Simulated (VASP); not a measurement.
# Na2TiTe3 (Pm) in VASP: density of states with PBE

Aim: the density of states of Na2TiTe3 with PBE.

Everything below comes from runs of VASP 6.6.1. Logs are shortened: lines on timing, memory, paths and dates and some standing lists are left out, and cuts for length are marked.

### 1 The cell of the first run

The typed cell holds 6 atoms: a = 7.415 Å, b = 4.439 Å, c = 7.411 Å, α = 90.00°, β = 111.91°, γ = 90.00°.

### 2 Density of states, PBE

The input, POSCAR:

```
Na2TiTe3
1.0
    7.4139307372      0.0000000000      0.1309123644
    0.0000000000      4.4394880602      0.0000000000
   -2.8868932600      0.0000000000      6.8256725882
Na Ti Te
2 1 3
Direct
    0.6725006023      0.5000000000      0.8861499381
    0.1478812812      0.5000000000      0.4108174235
    0.4702933044      0.0000000000      0.2084645555
    0.4799354009      0.0000000000      0.5583219629
    0.2823184060      0.5000000000      1.0203481102
    0.8200812052      0.0000000000      0.2184622698
```

The input, INCAR.step1:

```
PREC     = Accurate       # precision mode
ENCUT    = 520            # plane-wave cutoff, eV
EDIFF    = 1E-6           # SCF threshold, eV
ISMEAR   = 0              # smearing method
SIGMA    = 0.02           # smearing width, eV
LREAL    = False          # projectors in reciprocal space
LASPH    = True           # aspherical terms in the spheres
NELM     = 100            # most SCF steps
ALGO     = Normal         # electronic algorithm
ISIF     = 2              # what is computed and relaxed
LWAVE    = False          # write WAVECAR
LCHARG   = True           # write CHGCAR
LMAXMIX  = 4              # l up to which the mixer works
GGA      = PE             # functional
NBANDS   = 31             # bands
```

The input, KPOINTS.step1:

```
regular mesh
0
Gamma
  4 6 4
```

The input, INCAR.step2:

```
PREC     = Accurate       # precision mode
ENCUT    = 520            # plane-wave cutoff, eV
EDIFF    = 1E-6           # SCF threshold, eV
ISMEAR   = -5             # smearing method
SIGMA    = 0.02           # smearing width, eV
LREAL    = False          # projectors in reciprocal space
LASPH    = True           # aspherical terms in the spheres
NELM     = 100            # most SCF steps
ALGO     = Normal         # electronic algorithm
ISIF     = 2              # what is computed and relaxed
LWAVE    = False          # write WAVECAR
LCHARG   = False          # write CHGCAR
LMAXMIX  = 4              # l up to which the mixer works
GGA      = PE             # functional
LORBIT   = 10             # projections on sites
NBANDS   = 31             # bands
NEDOS    = 2001           # points of the DOS
ICHARG   = 11             # starting density
```

The input, KPOINTS.step2:

```
regular mesh
0
Gamma
  6 9 6
```

Potentials or basis: VASP PAW PBE potentials, release 64 (Na_pv, Ti_sv, Te).

Started as:

```bash
cat potpaw_PBE.64/Na_pv/POTCAR potpaw_PBE.64/Ti_sv/POTCAR potpaw_PBE.64/Te/POTCAR > POTCAR
cp INCAR.step1 INCAR
cp KPOINTS.step1 KPOINTS
mpirun -np 1 vasp_std > vasp.out
cp INCAR.step2 INCAR
cp KPOINTS.step2 KPOINTS
mpirun -np 1 vasp_std > vasp.out
```

OUTCAR:

```text
PREC = Accurate
   ENCUT = 520
   EDIFF = 1E-6
   ISMEAR = -5
   LREAL = False
   LASPH = True
   NELM = 100
   ISIF = 2
   GGA = PE
   LORBIT = 10
   ICHARG = 11

 ion  position               nearest neighbor table
   1  0.673  0.500  0.886-   6 3.19   6 3.19   4 3.21   4 3.21
   2  0.148  0.500  0.411-   4 3.19   4 3.19   6 3.21   6 3.21
   3  0.470  0.000  0.208-   6 2.57   4 2.57   5 2.71   5 2.71
   4  0.480  0.000  0.558-   3 2.57   2 3.19   2 3.19   1 3.21   1 3.21
   5  0.282  0.500  0.020-   3 2.71   3 2.71
   6  0.820  0.000  0.218-   3 2.57   1 3.19   1 3.19   2 3.21   2 3.21

  LATTYP: Found a simple monoclinic cell.
 ALAT       =     7.4110700291
 B/A-ratio  =     0.5990346931
 C/A-ratio  =     1.0005419485
 COS(beta)  =    -0.3732169523

  Lattice vectors:

 A1 = (  -2.8868932600,   0.0000000000,   6.8256725882)
 A2 = (   0.0000000000,  -4.4394880602,   0.0000000000)
 A3 = (   7.4139307372,   0.0000000000,   0.1309123644)

Analysis of symmetry for initial positions (statically):
=====================================================================
 Subroutine PRICEL returns:
 Original cell was already a primitive cell.

 Routine SETGRP: Setting up the symmetry group for a
 simple monoclinic supercell.

 Subroutine GETGRP returns: Found  2 space group operations
 (whereof  2 operations were pure point group operations)
 out of a pool of  4 trial point group operations.

The static configuration has the point symmetry C_1h.

Analysis of symmetry for dynamics (positions and initial velocities):
=====================================================================
 Subroutine PRICEL returns:
 Original cell was already a primitive cell.

 Routine SETGRP: Setting up the symmetry group for a
 simple monoclinic supercell.

 Subroutine GETGRP returns: Found  2 space group operations
 (whereof  2 operations were pure point group operations)
 out of a pool of  4 trial point group operations.

The dynamic configuration has the point symmetry C_1h.

 Subroutine INISYM returns: Found  2 space group operations
 (whereof  2 operations are pure point group operations),
 and found     1 'primitive' translations

----------------------------------------------------------------------------------------

                                     Primitive cell

  volume of cell :     226.3384

  direct lattice vectors                    reciprocal lattice vectors
     7.413930737  0.000000000  0.130912364     0.133881361  0.000000000  0.056624632
     0.000000000  4.439488060  0.000000000     0.000000000  0.225251197  0.000000000
    -2.886893260  0.000000000  6.825672588    -0.002567765  0.000000000  0.145419682

  length of vectors
     7.415086447  4.439488060  7.411070029     0.145363571  0.225251197  0.145442350

  position of ions in fractional coordinates (direct lattice)
     0.672500602  0.500000000  0.886149938
     0.147881281  0.500000000  0.410817423
     0.470293304  0.000000000  0.208464556
     0.479935401  0.000000000  0.558321963
     0.282318406  0.500000000  0.020348110
     0.820081205  0.000000000  0.218462270

  ion indices of the primitive-cell ions
   primitive index   ion index
                 1           1
                 2           2
                 3           3
                 4           4
                 5           5
                 6           6

----------------------------------------------------------------------------------------

 KPOINTS: regular mesh

Automatic generation of k-mesh.
 Grid dimensions read from file:
 generate k-points for:    6    9    6

 Generating k-lattice:

  Cartesian coordinates                     Fractional coordinates (reciprocal lattice)
     0.022313560  0.000000000  0.009437439     0.166666667  0.000000000  0.000000000
     0.000000000  0.025027911  0.000000000     0.000000000  0.111111111  0.000000000
    -0.000427961  0.000000000  0.024236614     0.000000000  0.000000000  0.166666667

  Length of vectors
     0.024227262  0.025027911  0.024240392

  Shift w.r.t. Gamma in fractional coordinates (k-lattice)
     0.000000000  0.000000000  0.000000000

 TETIRR: Found    972 inequivalent tetrahedra from     1944

 Subroutine IBZKPT returns following result:
 ===========================================

 Found    100 irreducible k-points:

 Following reciprocal coordinates:
            Coordinates               Weight
  0.000000  0.000000  0.000000      1.000000
  0.166667  0.000000 -0.000000      2.000000
  0.333333  0.000000 -0.000000      2.000000
  0.500000  0.000000  0.000000      1.000000
  0.000000  0.111111  0.000000      2.000000
  0.166667  0.111111 -0.000000      4.000000
[... 16 lines left out ...]
  0.333333  0.000000  0.166667      2.000000
  0.500000  0.000000  0.166667      2.000000
 [... further k-points ...]
   k-points           NKPTS =    100   k-points in BZ     NKDIM =    100   number of bands    NBANDS=     31
   number of dos      NEDOS =   2001   number of ions     NIONS =      6
   total plane-waves  NPLWV = 112896
   dimension x,y,z NGX =    56 NGY =   36 NGZ =   56
   dimension x,y,z NGXF=   112 NGYF=   72 NGZF=  112
   ions per type =               2   1   3
   NGX,Y,Z   is equivalent  to a cutoff of  12.56, 13.48, 12.56 a.u.
   NGXF,Y,Z  is equivalent  to a cutoff of  25.11, 26.96, 25.12 a.u.
 SYSTEM =  unknown system
   PREC   = accura    normal or accurate (medium, high low for compatibility)
   ISTART =      0    job   : 0-new  1-cont  2-samecut
   ICHARG =     11    charge: 1-file 2-atom 10-const
   ISPIN  =      1    spin polarized calculation?
   LNONCOLLINEAR =      F non collinear calculations
   LSORBIT =      F    spin-orbit coupling
   LASPH  =      T    aspherical Exc in radial PAW
   ENCUT  =  520.0 eV  38.22 Ry    6.18 a.u.  13.79  8.25 13.78*2*pi/ulx,y,z
   NELM   =    100;   NELMIN=  2; NELMDL=  0     # of ELM steps
   EDIFF  = 0.1E-05   stopping-criterion for ELM
   LREAL  =      F    real-space projection
   EDIFFG = 0.1E-04   stopping-criterion for IOM
   NSW    =      0    number of steps for IOM
   IBRION =     -1    ionic relax: 0-MD 1-quasi-New 2-CG
   NFREE  =      0    steps in history (QN), initial steepest desc. (CG)
   ISIF   =      2    stress and relaxation
   ISYM   =      2    0-nonsym 1-usesym 2-fastsym
   POTIM  = 0.5000    time-step for ionic-motion
   TEBEG  =    0.0;   TEEND  =   0.0 temperature during run
   PSTRESS=    0.0 pullay stress
   NELECT =      44.0000    total number of electrons
   NUPDOWN=      -1.0000    fix difference up-down
   EMIN   =  10.00;   EMAX   =-10.00  energy-range for DOS
   EFERMI =   0.00;   METHOD = LEGACY
   ISMEAR =    -5;   SIGMA  =   0.02  broadening in eV -4-tet -1-fermi 0-gaus
   EFERMI_NEDOS =   21; number of points for ismear=-14 and -15
   IALGO  =     38    algorithm
   IMIX   =      4    mixing-type and parameters
     AMIX     =   0.40;   BMIX     =  1.00
     AMIX_MAG =   1.60;   BMIX_MAG =  1.00
  volume/ion in A,a.u.               =      37.72       254.57
  Fermi-wavevector in a.u.,A,eV,Ry     =   0.948359  1.792140 12.236885  0.899386
  Thomas-Fermi vector in A             =   2.076540
   LORBIT       =     10    0 simple, 1 ext, 2 COOP (PROOUT), +10 PAW based schemes
   GGA     = PE    functional components
   LHFCALC =     F    Hartree Fock is set to
   AEXX    =    0.0000 exact exchange contribution
   IVDW    =     0    specifies the selected vdW correction
   LEPSILON=     F    determine dielectric tensor
   LRPA    =     F    only Hartree local field effects (RPA)
 non-spin polarized calculation
 Fermi weights with tetrahedron method with Bloechl corrections
  energy-cutoff  :      520.00
  volume of cell :      226.34
 maximum number of plane-waves:      6124

 number of electron      43.9999999 magnetization

 Free energy of the ion-electron system (eV)
  ---------------------------------------------------
  ext. energy  EPLUGINS =         0.00000000
  ---------------------------------------------------
  free energy    TOTEN  =       -24.28194718 eV

  energy without entropy =      -24.28194718  energy(sigma->0) =      -24.28194718

 E-fermi :   1.7278     XC(G=0):  -7.3755

 val. band max:        1.7085297452   @ k =   0.5000   0.1111   0.5000
 cond. band min:       2.6190474716   @ k =  -0.0000   0.3333   0.5000
 fundamental gap:      0.9105177265
 Fermi energy:         1.7278163462

 k-point     1 :       0.0000    0.0000    0.0000
  band No.  band energies     occupation
      1     -55.5462      2.00000
      2     -31.8493      2.00000
      3     -31.8363      2.00000
      4     -31.6988      2.00000
      5     -21.8931      2.00000
      6     -21.8911      2.00000
[... 23 lines left out ...]
     30       6.8247      0.00000
     31       7.2808      0.00000

 k-point     2 :       0.1667    0.0000   -0.0000
  band No.  band energies     occupation
      1     -55.5462      2.00000
      2     -31.8493      2.00000
      3     -31.8363      2.00000
      4     -31.6988      2.00000
      5     -21.8930      2.00000
      6     -21.8913      2.00000
[... 23 lines left out ...]
     30       6.6834      0.00000
     31       7.0425      0.00000

 k-point     3 :       0.3333    0.0000   -0.0000
  band No.  band energies     occupation
      1     -55.5462      2.00000
      2     -31.8493      2.00000
      3     -31.8363      2.00000
      4     -31.6988      2.00000
      5     -21.8926      2.00000
      6     -21.8916      2.00000
[... 703 lines left out ...]
     30       6.2083      0.00000
     31       7.0522      0.00000

 k-point    24 :       0.5000    0.0000    0.1667
  band No.  band energies     occupation
      1     -55.5462      2.00000
      2     -31.8493      2.00000
      3     -31.8363      2.00000
      4     -31.6988      2.00000
      5     -21.8927      2.00000
      6     -21.8916      2.00000
[... 23 lines left out ...]
     30       6.5529      0.00000
     31       7.0983      0.00000

 [... further k-points ...]
[... 5 lines left out ...]
  --------------------------------------------------------------------------------------
  -------------------------------------------------------------------------------------
  Total        0.0000337     -0.0099002      0.0085356      0.0000000      0.0000000      0.0117378
  in kB        0.0002386     -0.0700803      0.0604206      0.0000000      0.0000000      0.0830878
  external PRESSURE =      -0.0031404 kB  Pullay stress =       0.0000000 kB

 VOLUME and BASIS-vectors are now :
 -----------------------------------------------------------------------------
  energy-cutoff  :      520.00
  volume of cell :      226.34
      direct lattice vectors                 reciprocal lattice vectors
     7.413930737  0.000000000  0.130912364     0.133881361  0.000000000  0.056624632
     0.000000000  4.439488060  0.000000000     0.000000000  0.225251197  0.000000000
    -2.886893260  0.000000000  6.825672588    -0.002567765  0.000000000  0.145419682

 POSITION                                       TOTAL-FORCE (eV/Angst)
 -----------------------------------------------------------------------------------
      2.42765      2.21974      6.13661         0.000211      0.000000     -0.001811
     -0.08960      2.21974      2.82346        -0.001364      0.000000     -0.000540
      2.88491      0.00000      1.48448        -0.002384      0.000000     -0.002875
      1.94639      0.00000      3.87375         0.003191      0.000000      0.000580
      2.03435      2.21974      0.17585         0.000401      0.000000      0.001999
      5.44935      0.00000      1.59851        -0.000057      0.000000      0.002646
 -----------------------------------------------------------------------------------
    total drift:                               -0.000005     -0.000000     -0.000519

  FREE ENERGIE OF THE ION-ELECTRON SYSTEM (eV)
  ---------------------------------------------------
  free  energy   TOTEN  =       -24.2819471758 eV

  energy  without entropy=      -24.2819471758  energy(sigma->0) =      -24.28194718

 total charge

# of ion       s       p       d       tot
------------------------------------------
    1        0.049   5.974   0.000   6.022
    2        0.048   5.974   0.000   6.022
    3        2.201   6.102   1.862  10.164
    4        1.358   2.095   0.010   3.463
    5        1.357   2.081   0.013   3.451
    6        1.358   2.095   0.010   3.463
--------------------------------------------------
tot          6.371  24.321   1.896  32.587
```

It took 11 min on 1 thread of Intel Xeon Platinum 8259CL at 2.50GHz (Skylake/Cascade Lake), shared host; peak memory 0.77 GiB.

What came out:

- Valence electrons inside the program's atomic spheres: Na 6.02; Ti 10.16; Te 3.46, 3.45

Levels at points of the mesh, in eV from the valence-band top:
```
           k point  band 20  band 21  band 22  band 23  band 24  band 25
(0.00, 0.00, 0.00)    -1.12    -0.48    -0.48     1.30     1.47     2.15
(0.50, 0.00, 0.00)    -0.58    -0.56    -0.39     1.24     1.49     1.93
(0.00, 0.00, 0.50)    -0.58    -0.56    -0.39     1.24     1.49     1.93
(0.50, 0.00, 0.50)    -0.63    -0.29    -0.04     1.02     1.51     2.12
```

Caveat: spin-orbit coupling is left out, which moves the levels of the heavy elements.
